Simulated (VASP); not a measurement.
# ReP3 (Fm-3m) in VASP: single point with PBE

Aim: the single point of ReP3 with PBE.

Program: VASP 6.6.1. These are calculated values, not measurements. Logs are shortened: lines on timing, memory, paths and dates and some standing lists are left out, and cuts for length are marked.

## 1. The cell of the first run

Symmetry: Fm-3m, No. 225, cubic system. Conventional cell: a = 5.990 Å, b = 5.990 Å, c = 5.990 Å, α = 90.00°, β = 90.00°, γ = 90.00°. Re (site symmetry m-3m) has 14 P at 2.59 to 3.00 Å within 3.4 Å. P (site symmetry m-3m) has 8 P at 2.59 Å and 6 Re at 3.00 Å within 3.4 Å. Within 3.4 Å of P (site symmetry -43m) lie 4 Re at 2.59 Å and 10 P at 2.59 to 3.00 Å.

The cell was generated, and may not be a known phase.

## 2. Single point, PBE

File INCAR:

```
PREC = Accurate
ENCUT = 600
EDIFF = 1E-6
ISMEAR = 0
SIGMA = 0.1
LREAL = F
LASPH = T
NELM = 120
ALGO = Normal
ISIF = 2
LWAVE = F
LCHARG = F
GGA = PE
NBANDS = 19
GGA_COMPAT = F
```

File KPOINTS:

```
regular mesh
0
Gamma
  4 4 4
```

File POSCAR:

```
ReP3
1.0
    0.0000000000      2.9951098520      2.9951098520
    2.9951098520      0.0000000000      2.9951098520
    2.9951098520      2.9951098520      0.0000000000
Re P
1 3
Direct
    0.0000000000      0.0000000000      0.0000000000
    0.5000000000      0.5000000000      0.5000000000
    0.7500000000      0.7500000000      0.7500000000
    0.2500000000      0.2500000000      0.2500000000
```

Potentials or basis: VASP PAW PBE potentials, release 64 (Re, P).

The run is started by

```sh
> cat potpaw_PBE.64/Re/POTCAR potpaw_PBE.64/P/POTCAR > POTCAR
> mpirun -np 1 vasp_std > vasp.out
```

OUTCAR:

```text
PREC = Accurate
   ENCUT = 600
   EDIFF = 1E-6
   ISMEAR = 0
   LREAL = F
   LASPH = T
   NELM = 120
   ISIF = 2
   GGA = PE

 ion  position               nearest neighbor table
   1  0.000  0.000  0.000-   3 2.59   3 2.59   3 2.59   3 2.59   4 2.59   4 2.59   4 2.59   4 2.59
                             2 3.00   2 3.00   2 3.00   2 3.00   2 3.00   2 3.00
   2  0.500  0.500  0.500-   4 2.59   4 2.59   4 2.59   3 2.59   4 2.59   3 2.59   3 2.59   3 2.59
                             1 3.00   1 3.00   1 3.00   1 3.00   1 3.00   1 3.00
   3  0.750  0.750  0.750-   2 2.59   2 2.59   2 2.59   1 2.59   2 2.59   1 2.59   1 2.59   1 2.59

   4  0.250  0.250  0.250-   1 2.59   1 2.59   1 2.59   1 2.59   2 2.59   2 2.59   2 2.59   2 2.59

  LATTYP: Found a face centered cubic cell.
 ALAT       =     5.9902197040

  Lattice vectors:

 A1 = (   0.0000000000,   2.9951098520,   2.9951098520)
 A2 = (   2.9951098520,   0.0000000000,   2.9951098520)
 A3 = (   2.9951098520,   2.9951098520,   0.0000000000)

Analysis of symmetry for initial positions (statically):
=====================================================================
 Subroutine PRICEL returns:
 Original cell was already a primitive cell.

 Routine SETGRP: Setting up the symmetry group for a
 face centered cubic supercell.

 Subroutine GETGRP returns: Found 48 space group operations
 (whereof 48 operations were pure point group operations)
 out of a pool of 48 trial point group operations.

The static configuration has the point symmetry O_h .

Analysis of symmetry for dynamics (positions and initial velocities):
=====================================================================
 Subroutine PRICEL returns:
 Original cell was already a primitive cell.

 Routine SETGRP: Setting up the symmetry group for a
 face centered cubic supercell.

 Subroutine GETGRP returns: Found 48 space group operations
 (whereof 48 operations were pure point group operations)
 out of a pool of 48 trial point group operations.

The dynamic configuration has the point symmetry O_h .

 Subroutine INISYM returns: Found 48 space group operations
 (whereof 48 operations are pure point group operations),
 and found     1 'primitive' translations

----------------------------------------------------------------------------------------

                                     Primitive cell

  volume of cell :      53.7364

  direct lattice vectors                    reciprocal lattice vectors
     0.000000000  2.995109852  2.995109852    -0.166938785  0.166938785  0.166938785
     2.995109852  0.000000000  2.995109852     0.166938785 -0.166938785  0.166938785
     2.995109852  2.995109852  0.000000000     0.166938785  0.166938785 -0.166938785

  length of vectors
     4.235724973  4.235724973  4.235724973     0.289146458  0.289146458  0.289146458

  position of ions in fractional coordinates (direct lattice)
     0.000000000  0.000000000  0.000000000
     0.500000000  0.500000000  0.500000000
     0.750000000  0.750000000  0.750000000
     0.250000000  0.250000000  0.250000000

  ion indices of the primitive-cell ions
   primitive index   ion index
                 1           1
                 2           2
                 3           3
                 4           4

----------------------------------------------------------------------------------------

 KPOINTS: regular mesh

Automatic generation of k-mesh.
 Grid dimensions read from file:
 generate k-points for:    4    4    4

 Generating k-lattice:

  Cartesian coordinates                     Fractional coordinates (reciprocal lattice)
    -0.041734696  0.041734696  0.041734696     0.250000000  0.000000000  0.000000000
     0.041734696 -0.041734696  0.041734696     0.000000000  0.250000000  0.000000000
     0.041734696  0.041734696 -0.041734696     0.000000000  0.000000000  0.250000000

  Length of vectors
     0.072286614  0.072286614  0.072286614

  Shift w.r.t. Gamma in fractional coordinates (k-lattice)
     0.000000000  0.000000000  0.000000000

 Subroutine IBZKPT returns following result:
 ===========================================

 Found      8 irreducible k-points:

 Following reciprocal coordinates:
            Coordinates               Weight
  0.000000  0.000000  0.000000      1.000000
  0.250000  0.000000  0.000000      8.000000
  0.500000  0.000000  0.000000      4.000000
  0.250000  0.250000  0.000000      6.000000
  0.500000  0.250000  0.000000     24.000000
 -0.250000  0.250000  0.000000     12.000000
  0.500000  0.500000  0.000000      3.000000
 -0.250000  0.500000  0.250000      6.000000
   k-points           NKPTS =      8   k-points in BZ     NKDIM =      8   number of bands    NBANDS=     19
   number of dos      NEDOS =    301   number of ions     NIONS =      4
   total plane-waves  NPLWV =  46656
   dimension x,y,z NGX =    36 NGY =   36 NGZ =   36
   dimension x,y,z NGXF=    72 NGYF=   72 NGZF=   72
   ions per type =               1   3
   NGX,Y,Z   is equivalent  to a cutoff of  14.13, 14.13, 14.13 a.u.
   NGXF,Y,Z  is equivalent  to a cutoff of  28.26, 28.26, 28.26 a.u.
 SYSTEM =  unknown system
   PREC   = accura    normal or accurate (medium, high low for compatibility)
   ISTART =      0    job   : 0-new  1-cont  2-samecut
   ICHARG =      2    charge: 1-file 2-atom 10-const
   ISPIN  =      1    spin polarized calculation?
   LNONCOLLINEAR =      F non collinear calculations
   LSORBIT =      F    spin-orbit coupling
   LASPH  =      T    aspherical Exc in radial PAW
   ENCUT  =  600.0 eV  44.10 Ry    6.64 a.u.   8.46  8.46  8.46*2*pi/ulx,y,z
   NELM   =    120;   NELMIN=  2; NELMDL= -5     # of ELM steps
   EDIFF  = 0.1E-05   stopping-criterion for ELM
   LREAL  =      F    real-space projection
   EDIFFG = 0.1E-04   stopping-criterion for IOM
   NSW    =      0    number of steps for IOM
   IBRION =     -1    ionic relax: 0-MD 1-quasi-New 2-CG
   NFREE  =      0    steps in history (QN), initial steepest desc. (CG)
   ISIF   =      2    stress and relaxation
   ISYM   =      2    0-nonsym 1-usesym 2-fastsym
   POTIM  = 0.5000    time-step for ionic-motion
   TEBEG  =    0.0;   TEEND  =   0.0 temperature during run
   PSTRESS=    0.0 pullay stress
   NELECT =      22.0000    total number of electrons
   NUPDOWN=      -1.0000    fix difference up-down
   EMIN   =  10.00;   EMAX   =-10.00  energy-range for DOS
   EFERMI =   0.00;   METHOD = LEGACY
   ISMEAR =     0;   SIGMA  =   0.10  broadening in eV -4-tet -1-fermi 0-gaus
   EFERMI_NEDOS =   21; number of points for ismear=-14 and -15
   IALGO  =     38    algorithm
   IMIX   =      4    mixing-type and parameters
     AMIX     =   0.40;   BMIX     =  1.00
     AMIX_MAG =   1.60;   BMIX_MAG =  1.00
  volume/ion in A,a.u.               =      13.43        90.66
  Fermi-wavevector in a.u.,A,eV,Ry     =   1.215606  2.297163 20.105314  1.477699
  Thomas-Fermi vector in A             =   2.350988
   LORBIT       =      0    0 simple, 1 ext, 2 COOP (PROOUT), +10 PAW based schemes
   GGA     = PE    functional components
   LHFCALC =     F    Hartree Fock is set to
   AEXX    =    0.0000 exact exchange contribution
   IVDW    =     0    specifies the selected vdW correction
   LEPSILON=     F    determine dielectric tensor
   LRPA    =     F    only Hartree local field effects (RPA)
 non-spin polarized calculation
 Gauss-broadening in eV      SIGMA  =   0.10
  energy-cutoff  :      600.00
  volume of cell :       53.74
 maximum number of plane-waves:      1812
 NGX is ok and might be reduce to    36
   NGX = 17   NGY = 17   NGZ = 17

 number of electron      22.0000000 magnetization

 Free energy of the ion-electron system (eV)
  ---------------------------------------------------
  ext. energy  EPLUGINS =         0.00000000
  ---------------------------------------------------
  free energy    TOTEN  =       -26.71955373 eV

  energy without entropy =      -26.68274038  energy(sigma->0) =      -26.70114706

 E-fermi :  10.4988     XC(G=0): -12.4610

 val. band max:       10.4602345616   @ k =   0.2500   0.0000   0.0000
 cond. band min:      10.5316539602   @ k =   0.5000   0.2500   0.0000
 fundamental gap:      0.0714193985
 Fermi energy:        10.4988447871

 k-point     1 :       0.0000    0.0000    0.0000
  band No.  band energies     occupation
      1      -5.8561      2.00000
      2       2.6617      2.00000
      3       4.0517      2.00000
      4       4.0517      2.00000
      5       4.0517      2.00000
      6       4.7749      2.00000
      7       6.5284      2.00000
      8       6.5284      2.00000
      9       6.5284      2.00000
     10       7.8184      2.00000
     11       7.8184      2.00000
     12      11.4112      0.00000
     13      11.4112      0.00000
     14      11.4112      0.00000
     15      13.9186      0.00000
     16      13.9186      0.00000
     17      13.9186      0.00000
     18      17.4765      0.00000
     19      18.3939      0.00000

 k-point     2 :       0.2500    0.0000    0.0000
  band No.  band energies     occupation
      1      -5.0951      2.00000
      2       0.1186      2.00000
      3       2.8835      2.00000
      4       3.9176      2.00000
      5       3.9176      2.00000
      6       5.9959      2.00000
      7       5.9959      2.00000
      8       6.7408      2.00000
      9       8.3232      2.00000
     10       9.5765      2.00000
     11       9.5765      2.00000
     12      10.4520      1.49213
     13      10.4602      1.41496
     14      10.4602      1.41496
     15      14.6413      0.00000
     16      14.6413      0.00000
     17      15.2484      0.00000
     18      18.0589      0.00000
     19      18.8728      0.00000

 k-point     3 :       0.5000    0.0000    0.0000
  band No.  band energies     occupation
      1      -3.3335      2.00000
      2      -2.5196      2.00000
      3       2.4343      2.00000
      4       3.5769      2.00000
      5       3.5769      2.00000
      6       5.9423      2.00000
      7       7.0750      2.00000
      8       7.0750      2.00000
      9       7.9296      2.00000
     10       7.9296      2.00000
     11      11.5931      0.00000
     12      11.9388      0.00000
     13      12.1043      0.00000
     14      12.1043      0.00000
     15      13.7494      0.00000
     16      15.7999      0.00000
     17      15.7999      0.00000
     18      16.8846      0.00000
     19      16.8854      0.00000

 k-point     4 :       0.2500    0.2500    0.0000
  band No.  band energies     occupation
      1      -4.8458      2.00000
      2       0.4955      2.00000
      3       1.3909      2.00000
      4       3.4283      2.00000
      5       3.4283      2.00000
      6       6.6087      2.00000
      7       7.7932      2.00000
      8       8.3435      2.00000
      9       8.5051      2.00000
     10       8.5051      2.00000
     11       8.6989      2.00000
     12       9.5236      2.00000
     13       9.5236      2.00000
     14      12.2283      0.00000
     15      13.9738      0.00000
     16      16.6735      0.00000
     17      16.6735      0.00000
     18      17.3877      0.00000
     19      17.9684      0.00000

 k-point     5 :       0.5000    0.2500    0.0000
  band No.  band energies     occupation
      1      -3.2652      2.00000
      2      -1.4732      2.00000
      3       0.0307      2.00000
      4       3.3690      2.00000
      5       3.5484      2.00000
      6       6.9827      2.00000
      7       7.1651      2.00000
      8       7.3931      2.00000
      9       8.6653      2.00000
     10       8.6981      2.00000
     11      10.5317      0.64265
     12      11.6414      0.00000
     13      11.8199      0.00000
     14      12.7747      0.00000
     15      14.1190      0.00000
     16      14.7406      0.00000
     17      15.2709      0.00000
     18      16.8808      0.00000
     19      18.1508      0.00000

 k-point     6 :      -0.2500    0.2500    0.0000
  band No.  band energies     occupation
      1      -3.9167      2.00000
      2      -0.7703      2.00000
      3       0.0741      2.00000
      4       3.9266      2.00000
      5       4.7044      2.00000
      6       5.5642      2.00000
      7       6.7654      2.00000
      8       7.0472      2.00000
      9       8.6734      2.00000
     10       9.0337      2.00000
     11       9.9160      2.00000
     12      11.8766      0.00000
     13      12.3973      0.00000
     14      12.8966      0.00000
     15      13.0413      0.00000
     16      14.2568      0.00000
     17      15.1509      0.00000
     18      15.9569      0.00000
     19      18.7733      0.00000

 k-point     7 :       0.5000    0.5000    0.0000
  band No.  band energies     occupation
      1      -2.2302      2.00000
      2      -2.0925      2.00000
      3      -0.4330      2.00000
      4       3.2144      2.00000
      5       3.2144      2.00000
      6       5.1727      2.00000
      7       7.7550      2.00000
      8       7.7550      2.00000
      9       9.0145      2.00000
     10      10.1687      2.00000
     11      12.0209      0.00000
     12      12.0962      0.00000
     13      12.9023      0.00000
     14      13.3880      0.00000
     15      13.3880      0.00000
     16      13.4473      0.00000
     17      13.4473      0.00000
     18      16.1068      0.00000
     19      17.7055      0.00000

 k-point     8 :      -0.2500    0.5000    0.2500
  band No.  band energies     occupation
      1      -1.9890      2.00000
      2      -1.4718      2.00000
      3      -1.4718      2.00000
      4       1.7541      2.00000
      5       5.5809      2.00000
      6       5.5809      2.00000
      7       7.8288      2.00000
      8       7.8371      2.00000
      9       8.5076      2.00000
     10       9.9332      2.00000
     11      10.9644      0.00000
     12      10.9644      0.00000
     13      11.7348      0.00000
     14      12.4215      0.00000
     15      14.5640      0.00000
     16      14.5640      0.00000
     17      15.1643      0.00000
     18      17.9807      0.00000
     19      18.3425      0.00000

------------------------ aborting loop because EDIFF is reached ----------------------------------------

  FORCE on cell =-STRESS in cart. coord.  units (eV):
  Direction    XX          YY          ZZ          XY          YZ          ZX
  --------------------------------------------------------------------------------------
  -------------------------------------------------------------------------------------
  Total        0.0091657      0.0091657      0.0091657      0.0000000      0.0000000      0.0000000
  in kB        0.2732799      0.2732799      0.2732799      0.0000000      0.0000000      0.0000000
  external PRESSURE =       0.2732799 kB  Pullay stress =       0.0000000 kB

 VOLUME and BASIS-vectors are now :
 -----------------------------------------------------------------------------
  energy-cutoff  :      600.00
  volume of cell :       53.74
      direct lattice vectors                 reciprocal lattice vectors
     0.000000000  2.995109852  2.995109852    -0.166938785  0.166938785  0.166938785
     2.995109852  0.000000000  2.995109852     0.166938785 -0.166938785  0.166938785
     2.995109852  2.995109852  0.000000000     0.166938785  0.166938785 -0.166938785

 POSITION                                       TOTAL-FORCE (eV/Angst)
 -----------------------------------------------------------------------------------
      0.00000      0.00000      0.00000         0.000000     -0.000000      0.000000
      2.99511      2.99511      2.99511         0.000000     -0.000000      0.000000
      4.49266      4.49266      4.49266        -0.000000      0.000000      0.000000
      1.49755      1.49755      1.49755         0.000000      0.000000     -0.000000
 -----------------------------------------------------------------------------------
    total drift:                                0.000000      0.000000      0.000000

  FREE ENERGIE OF THE ION-ELECTRON SYSTEM (eV)
  ---------------------------------------------------
  free  energy   TOTEN  =       -26.7195537345 eV

  energy  without entropy=      -26.6827403818  energy(sigma->0) =      -26.70114706
```

It took 15 s on 1 thread of Intel Xeon 8481C, shared host; peak memory 0.2 GiB.

Results:

```
Free energy            : -26.7196 eV
Pressure               : 0.0 GPa
Band gap on the k mesh : zero (bands 11 and 12 overlap by 2.50 eV)
```

Caveat: the k points lie up to 0.45 Å⁻¹ apart, too coarse for converged energies and pressures of a metal; spin-orbit coupling is left out, which moves the levels of the heavy elements.

The gap in the log of VASP goes by the Fermi energy; the results here count the filled bands.